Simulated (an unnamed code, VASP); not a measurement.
# ZrTeSe: VASP beside the unnamed code, part 2 of 2

One calculation is typed for both programs; each brings its own data sets. How far apart do they land? The cell is taken from a series of runs on this material, whose earlier steps may have relaxed, scaled, displaced or heated it; both programs get it as it stands.

VASP 6.6.1 and the unnamed code.

So far: The starting structure; VASP: zone-centre phonons, PBE.

## (3) the unnamed code: zone-centre phonons, PBE

Level of this step: the unnamed code beside VASP: Kohn-Sham DFT, plane waves, PBE (unnamed code).

The unnamed code runs on its PAW soft_1 files.

The same cell, functional, mesh and smearing now go to the unnamed code, which takes its cutoff from its data sets.

The input, input.yaml:

```yaml
crystal:
  lattice:
    - [3.7723131765, 0.0, 0.0]
    - [-1.8861565882, 3.2669190419, 0.0]
    - [0.0, 0.0, 30.0]
  atoms:
    - { symbol: Zr, position: [0.0, 0.0, 0.3366579716] }
    - { symbol: Se, position: [0.3333333333, 0.6666666667, 0.3881226561] }
    - { symbol: Te, position: [0.6666666667, 0.3333333333, 0.2718860391] }
  periodic: [true, true, false]
kpoints:
  mp_grid: { grid: [12, 12, 1] }
hamiltonian:
  xc: pbe
  pseudopotentials: { kind: paw, paw: { folder: soft_1 } }
scf:
  occupations: { method: methfessel_paxton, width: 0.2 }
output:
  eigenvalues: true
phonons:
  method: dfpt
```

Command:

```bash
dft run input.yaml --threads 4 --pin off --max-ram 16384MiB --backend cpu --events-out ev --progress --plain --runs-dir out
```

Numbers of over 12 decimals in the logs are rounded to 6 here.

Output:

```text
Engine: dft, aarch64-unknown-linux-gnu
Pseudopotentials: kind: paw
Pseudopotential: Zr, paw, valence charge 12, recommended cutoff 420 eV (normal), soft_1/Zr.paw
Pseudopotential: Se, paw, valence charge 16, recommended cutoff 420 eV (normal), soft_1/Se.paw
Pseudopotential: Te, paw, valence charge 16, recommended cutoff 420 eV (normal), soft_1/Te.paw
Functional definition: PBE
  parameter kappa = 0.804
  parameter beta = 0.066725
  exchange = pbe_x(kappa = kappa, mu = beta*pi^2/3)
  correlation = pbe_c(beta = beta)
Crystal: 3 atoms, lattice volume = 369.715 Å³
Basis set: ecut = 420 eV, 7265 PW (Γ), exchange–correlation on 54×54×432 points (8 copies of the dense FFT grid, shifted against one another)
Bands: 27, of which v1, the nominal top of the filled ones, is band 22 counted from 1 (21 counted from 0)
Symmetry: 6 space group operations
k-points: 43 of 144 (irreducible under 2 space group operations, time reversal used)
Non-local potential: Zr, projectors of the file, l = 0: 3, l = 1: 2, l = 2: 2, l = 3: 1
Non-local potential: Se, projectors of the file, l = 0: 2, l = 1: 2, l = 2: 3, l = 3: 1
Non-local potential: Te, projectors of the file, l = 0: 2, l = 1: 2, l = 2: 2, l = 3: 1
PAW form: soft (Blöchl's): semilocal exchange-correlation on the pseudo side does not see the compensation charge
PAW one-centre angular grid: Zr, 590 points (default); XC on 64 Gauss nodes
PAW one-centre angular grid: Se, 590 points (default); XC on 64 Gauss nodes
PAW one-centre angular grid: Te, 590 points (default); XC on 64 Gauss nodes
Initial density: superposition of atomic densities (neutral atoms: chi_scale 0, normalization atom)
Initial wavefunctions: pseudopotential atomic-orbital guess
Functional: x = pbe(κ = 0.804, μ = 0.219515), c = pbe(β = 0.066725)
SCF iter   1: F=—  HF=-16636.663791 eV  |F-HF|=—  |Δ(HF+E_count)|=         —  Δρ=1.39e-2  dr2=1.43e0  ethr=3.10e-3  ⟨swp⟩=13.1  Hψ=7953  notcnv=0
preconditioner: auto → LDOS  [metal: Δε(μ)=0.055 eV  Ē_g=7.696 eV  σ=0.200 eV  W_gap=0.23  n_scr=18 (ndim 8)  ℏωp=7.7 eV  f_vac=0.746  D(μ)=0.89/eV (n_scr^D=6)  β→1.0]
SCF iter   2: F=—  HF=-16636.832610 eV  |F-HF|=—  |Δ(HF+E_count)|=   1.69e-1  S|Δr|=    0.00e0  Δρ=1.13e-2  dr2=3.06e0  ethr=3.10e-3  ⟨swp⟩=5.1  Hψ=3536  notcnv=0  defer=6
SCF iter   3: F=—  HF=-16636.344230 eV  |F-HF|=—  |Δ(HF+E_count)|=   4.88e-1  S|Δr|=    0.00e0  Δρ=2.92e-3  dr2=1.43e-1  ethr=3.10e-3  ⟨swp⟩=4.3  Hψ=3155  notcnv=0  defer=6
SCF iter   4: F=—  HF=-16636.327903 eV  |F-HF|=—  |Δ(HF+E_count)|=   1.63e-2  S|Δr|=    0.00e0  Δρ=1.16e-3  dr2=1.17e-2  ethr=3.26e-4  ⟨swp⟩=2.4  Hψ=1833  notcnv=0  defer=6
SCF iter   5: F=—  HF=-16636.325889 eV  |F-HF|=—  |Δ(HF+E_count)|=   2.01e-3  S|Δr|=    0.00e0  Δρ=2.58e-4  dr2=3.28e-4  ethr=2.66e-5  ⟨swp⟩=3.2  Hψ=1956  notcnv=0  defer=6
SCF iter   6: F=—  HF=-16636.325926 eV  |F-HF|=—  |Δ(HF+E_count)|=   3.69e-5  S|Δr|=    0.00e0  Δρ=6.88e-5  dr2=3.23e-5  ethr=7.45e-7  ⟨swp⟩=3.4  Hψ=2582  notcnv=0  defer=6
SCF iter   7: F=—  HF=-16636.325941 eV  |F-HF|=—  |Δ(HF+E_count)|=   1.46e-5  S|Δr|=    0.00e0  Δρ=1.53e-5  dr2=1.11e-6  ethr=7.35e-8  ⟨swp⟩=3.7  Hψ=2516  notcnv=0  defer=6
SCF iter   8: F=—  HF=-16636.326016 eV  |F-HF|=—  |Δ(HF+E_count)|=   7.57e-5  S|Δr|=    0.00e0  Δρ=4.89e-6  dr2=6.46e-8  ethr=2.52e-9  ⟨swp⟩=3.3  Hψ=2423  notcnv=0  defer=6
SCF iter   9: F=—  HF=-16636.326017 eV  |F-HF|=—  |Δ(HF+E_count)|=   3.10e-7  S|Δr|=    0.00e0  Δρ=1.08e-6  dr2=3.88e-9  ethr=1.47e-10  ⟨swp⟩=3.1  Hψ=2433  notcnv=0  defer=6
SCF iter  10: F=—  HF=-16636.326017 eV  |F-HF|=—  |Δ(HF+E_count)|=   1.93e-8  S|Δr|=    0.00e0  Δρ=3.51e-7  dr2=8.62e-10  ethr=8.81e-12  ⟨swp⟩=3.3  Hψ=2462  notcnv=0  defer=6
SCF iter  11: F=—  HF=-16636.326017 eV  |F-HF|=—  |Δ(HF+E_count)|=   2.38e-9  S|Δr|=    0.00e0  Δρ=1.17e-7  dr2=5.92e-11  ethr=1.96e-12  ⟨swp⟩=3.5  Hψ=2280  notcnv=0  defer=6
SCF iter  12: F=—  HF=-16636.326017 eV  |F-HF|=—  |Δ(HF+E_count)|=   1.13e-9  S|Δr|=    0.00e0  Δρ=3.98e-8  dr2=1.10e-11  ethr=1.00e-12  ⟨swp⟩=16.4  Hψ=8564  notcnv=0
SCF iter  13: F=-16636.326017 eV  HF=-16636.326017 eV  |F-HF|=3.27e-11  |Δ(HF+E_count)|=  4.00e-10  S|Δr|=    0.00e0  Δρ=1.40e-8  dr2=4.95e-12  ethr=1.00e-12  ⟨swp⟩=8.4  Hψ=5864  notcnv=0
SCF 1 converged in 13 iterations: F = -16636.326017 eV  dr2 = 4.95e-12
  greatest PAW one-centre occupation: 1.000 electrons in one spin orbital (limit 2), on the Se atom at site 1 (counted from 0), in its partial waves of l = 2
DFPT response loops at Γ: preconditioner auto → none (partly filled bands, converged f_vac=0.754); β = 0.50; Broyden in place of MSR1
SCF converged after 13 iterations
Stability not checked: this state was not tested for a lower state beside it, because cold or Methfessel-Paxton smearing, or corrected tetrahedra, fill the levels in a way that the test cannot read (fill_not_monotonic; see scf.lower_state_search)
Free energy (F): -16636.326017 eV
Harris-Foulkes:  -16636.326017 eV  (|F-HF|=3.27e-11)
Internal energy: -16636.326140 eV  (E = F + TS)
E sigma→0 (E₀):  -16636.326047 eV
Entropy (-TS):   0.000123 eV (0.041 meV/atom)
Fermi energy:    -4.868215 eV
--- Per-component energies (eV) ---
  E_band       = -1395.321319
  E_kinetic    = 599.207731
  E_local      = -85862.110776  (includes V_loc(G=0)·N_el)
  E_nonlocal   = -214.471340
  E_hartree    = 42568.721091
  E_xc         = -362.765064
  E_vxc        = -375.696539  (∫ρ·V_xc dr)
  E_paw        = -9765.793399  (= ΣΔE_a)
  E_vpaw       = -679.692436  (= ΣTr[D̂ρ^β])
  E_aug_tail   = -0.000310  (compensation charges beyond the density's cutoff)
  E_ewald      = 36400.885928
  E_smearing   = 0.000123  (= −TS)
  E_closure    = 0.000000  (closes the sum)
  Σ components = -16636.326017   (vs F -16636.326017, Δ=0.00e0)
--- Band table (eV; the first three rows and the last of 43) ---
  k-point 0: bands = [... 18 lower, -7.3809, -6.6951, -4.3627, -4.3627, -4.0342, -4.0342, -3.8389, -0.9702, ... 1 higher]
  k-point 1: bands = [... 18 lower, -7.3614, -6.4635, -5.1561, -4.7776, -4.0001, -3.6124, -3.5194, -1.3245, ... 1 higher]
  k-point 2: bands = [... 18 lower, -7.3268, -6.4870, -6.0668, -5.2205, -4.1902, -3.2295, -3.1651, -1.7458, ... 1 higher]
  k-point 42: bands = [... 18 lower, -7.9165, -7.5899, -7.3083, -6.7205, -3.6950, -3.2861, -2.2392, -1.6299, ... 1 higher]
--- Phonons (Γ-DFPT): 6 representative perturbations + reference, on 43 of 144 k-points (Σ response iterations 30) ---
  k mesh reduced under 2 symmetry operations, with k and −k counted as one. Each operation leaves every solved perturbation unchanged. A smaller set is not used because it would not reduce the number of displacements times k-points to solve
  ASR residual: 8.113e-5 → 0.000e0 eV/Å²; symmetrization residual: 9.127e-5 eV/Å²
  ASR residual per site (eV/Å²): 7.66e-5 3.77e-5 8.11e-5
  Γ frequencies (cm⁻¹): 0.00 0.00 0.00 91.81 91.81 147.62 147.62 157.95 252.17
  non-analytic LO–TO correction: not included (Born effective charges unavailable; polar crystals: no LO–TO splitting at Γ)
```

Wall time 1.7 min (4 threads of Arm Neoverse V2, shared host); peak memory 1.8 GiB.

## (4) Comparison

Known differences besides the potentials themselves: the unnamed code cuts the interaction across the vacuum, VASP repeats the sheet without a dipole correction; the data sets hold 44 valence electrons in the unnamed code (on its PAW soft_1 files) and 24 in VASP; the cutoff is 420 eV in the unnamed code and 500 eV in VASP. Total energies have different zeros and are not compared.

The two programs side by side:

```csv
quantity,unnamed code,VASP,difference
optical mode 1 to 2 (cm⁻¹),91.8,92.1,-0.36 %
optical mode 3 to 4 (cm⁻¹),147.6,148.5,-0.62 %
optical mode 5 (cm⁻¹),157.9,158.1,-0.12 %
optical mode 6 (cm⁻¹),252.2,252.4,-0.09 %
```

Modes are paired by rising frequency, not by their patterns, so a pair may set unlike modes beside each other; they are those without the splitting of longitudinal modes. Where the cell holds vacuum, a pressure given here is an average over it and none of the material.

## (5) Summary of results

```json
{
 "r.m.s. difference of the optical zone-centre modes, each program's sorted by frequency (zone-centre phonons, PBE)": "0.58 cm⁻¹",
 "difference in optical mode 3 to 4 (zone-centre phonons, PBE)": "-0.6 %"
}
```

The r.m.s. difference of the optical zone-centre modes, each program's sorted by frequency is 0.58 cm⁻¹ (zone-centre phonons, PBE). The data sets hold unlike numbers of valence electrons (44 in the unnamed code and 24 in VASP), so part of the differences may come from the potentials. Among the rows given in per cent, the largest difference of the zone-centre phonons, PBE pair is in optical mode 3 to 4, -0.6 %. How closely two codes agree says nothing of how well the functional describes the real material.

[Lines on the potential files, build, host, timing and source positions are cut from VASP's logs without a mark.]

[Logs are printed without paths, hosts, clocks, repeated set-up lines and the standing remarks that a program may print on its own settings, such as how far it seeks lower states.]

[Hosts, paths, dates, database ids (printed as entryN), source tags and the programs' standing remarks are cut or masked in the printed files.]

[VASP runs that did not converge can be left out without a line of their own.]
